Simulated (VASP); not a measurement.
## NaB3: single point with PBE

Crystal: NaB3.

```
Na B
1.0
     3.29700    0.00000    0.00000
     0.00000    3.29700    0.00000
     0.00000    0.00000    3.29700
Na B
1 3
Direct
  0.00000 0.00000 0.00000
  0.00000 0.50000 0.50000
  0.50000 0.00000 0.50000
  0.50000 0.50000 0.00000
```

The cell was built by a generator and needn't be a form met in nature.

The cell isn't the ideal one: species swapped into the TaIr3 type (Pm-3m, No. 221).

```yaml
Program: VASP 6.6.1
Task: single point
Functional: PBE
Potentials_or_basis: VASP PAW PBE potentials, release 64 (Na_pv, B)
Cutoff: 520 eV
k_mesh: 6 × 6 × 6
Occupations: gaussian, width 0.1 eV
Spin: no spin polarisation
Dipole_correction: no
Further_INCAR_settings: ALGO = Normal; EDIFF = 1e-07; NBANDS = 16
```

```
Pressure               : 0.3 GPa
Band gap on the k mesh : none (metal or under the smearing width)
```

Levels at points of the mesh, in eV from the Fermi level:
```csv
k point,band 6,band 7,band 8,band 9,band 10,band 11
"(0.00, 0.00, 0.00)",-2.64,-2.64,-0.75,-0.75,4.88,4.88
"(0.50, 0.00, 0.00)",-1.17,-1.17,1.26,1.32,1.70,1.70
"(0.50, 0.50, 0.00)",-6.66,-4.71,1.76,1.76,1.90,3.54
"(0.50, 0.50, 0.50)",-4.73,-4.73,-3.66,-3.66,-3.66,7.35
```

Wall time 5.6 s on 1 thread of AMD EPYC 9R45 96-Core Processor (Zen 5), with other jobs on the host, peak memory 0.12 GiB.
